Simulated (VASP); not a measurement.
VASP runs on CsPbCl₃ (space group Pm-3m) share one base input (PBE GGA, plane waves, VASP's PBE PAW potentials (set 64)) and change the settings named in each case.

POSCAR:
```
CsPbCl3
1
    5.5844190000     0.0000000000     0.0000000000
    0.0000000000     5.5844190000     0.0000000000
    0.0000000000     0.0000000000     5.5844190000
Cs Pb Cl
1 1 3
Direct
  0.0000000000   0.0000000000   0.0000000000
  0.5000000000   0.5000000000   0.5000000000
  0.0000000000   0.5000000000   0.5000000000
  0.5000000000   0.0000000000   0.5000000000
  0.5000000000   0.5000000000   0.0000000000
```

**INCAR**
```
ALGO = Normal
EDIFF = 1E-6
ENCUT = 300
GGA = PE
ISIF = 2
ISMEAR = 0
LASPH = .TRUE.
LCHARG = .FALSE.
LMAXMIX = 4
LREAL = .FALSE.
LWAVE = .FALSE.
NELM = 100
PREC = Accurate
SIGMA = 0.01
SYSTEM = CsPbCl3
```

File KPOINTS:
```
Automatic
0
gamma
3 3 3
```

POTCAR, in this order: Cs_sv Pb_d Cl (PBE.64 set). Program: vasp_std.

| change | E (eV/atom) | P (GPa) |
|---|---|---|
| base run | -3.5140 | 1.47 |
| GGA removed, POTCAR Cs_sv Pb_d Cl (LDA.64 set) | -3.9037 | -1.53 |
| GGA_COMPAT = .FALSE., LNONCOLLINEAR = .TRUE., LSORBIT = .TRUE., MAGMOM = 0.0 0.0 0.0 0.0 0.0 0.0 0.0 0.0 0.0 0.0 0.0 0.0 0.0 0.0 0.0, program vasp_ncl | -3.6158 | 1.35 |
| KPOINTS 1×1×1 Γ-centred mesh | ? | ? |

Question: Fill in the missing entries.

Answer: 
- KPOINTS 1×1×1 Γ-centred mesh, E (eV/atom): -4.1742
- KPOINTS 1×1×1 Γ-centred mesh, P (GPa): -1.60

Energies of different potentials or functionals have different zeros.

The structure comes from a computed database's CsPbCl3 entry; how it stands against other phases isn't given here. The cell was not relaxed at this level.
